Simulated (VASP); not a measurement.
Calculation: LDA (Ceperley-Alder, Perdew-Zunger), VASP's LDA PAW potentials (set 64) (plane waves; VASP).

A VASP calculation is set up with these files.

### INCAR
```
# general
SYSTEM  = GeP3
PREC    = Accurate
ENCUT   = 400
LREAL   = .FALSE.
LASPH   = .TRUE.

# electronic loop
EDIFF   = 1E-6
NELM    = 100
ALGO    = Normal
LMAXMIX = 4

# smearing
ISMEAR  = 1
SIGMA   = 0.1

# ions
IBRION  = 2
NSW     = 60
ISIF    = 3
EDIFFG  = -0.02

# output
LWAVE   = .FALSE.
LCHARG  = .FALSE.
```

**POSCAR**
```
GeP3
1.0
  3.5232788335   2.0341657793   2.9748738968
 -3.5232788335   2.0341657793   2.9748738968
  0.0000000000  -4.0683315586   2.9748738968
Ge P
2 6
Direct
  0.7398804438   0.7398804438   0.7398804438
  0.2601195562   0.2601195562   0.2601195562
  0.2229674665   0.2229674665   0.7484372545
  0.7770325335   0.7770325335   0.2515627455
  0.7484372545   0.2229674665   0.2229674665
  0.2515627455   0.7770325335   0.7770325335
  0.2229674665   0.7484372545   0.2229674665
  0.7770325335   0.2515627455   0.7770325335
```

### KPOINTS
```
Automatic mesh
0
Gamma
6 6 6
0 0 0
```

POTCAR, in this order: Ge_d P (LDA.64 set). Program: vasp_std.

Energy and stress use the plane-wave basis of the starting cell.

Q: Estimate the energy per atom (σ→0), volume per atom, band gap (on the k-mesh).

A: 
| Property | Result |
|---|---|
| energy per atom (σ→0) | -5.870 eV/atom |
| band gap (on the k-mesh) | none (metal, semimetal or under 0.01 eV) |
| volume per atom | 16.74 Å^3/atom |

**OSZICAR**
```
...
       N       E                     dE             d eps       ncg     rms          rms(c)
DAV:   1    -0.469625349218E+02   -0.24407E-02   -0.87584E-02  3408   0.273E+00    0.294E-01
DAV:   2    -0.469610417867E+02    0.14931E-02   -0.36335E-03  2804   0.730E-01    0.146E-01
DAV:   3    -0.469604861460E+02    0.55564E-03   -0.11073E-03  2744   0.401E-01    0.305E-02
DAV:   4    -0.469604616313E+02    0.24515E-04   -0.86776E-05  2746   0.114E-01    0.173E-02
DAV:   5    -0.469604562114E+02    0.54198E-05   -0.70644E-06  2488   0.264E-02    0.571E-03
DAV:   6    -0.469604562840E+02   -0.72595E-07   -0.76899E-07  1216   0.507E-03
  18 F= -.46960456E+02 E0= -.46958868E+02  d E =-.180137E-03
```

The structure comes from a computed database's GeP3 entry (R-3m); how it stands against other phases isn't given here. This run relaxes it. Symmetry was kept, so distortions that lower it aren't found. The start is the result of an earlier pass.
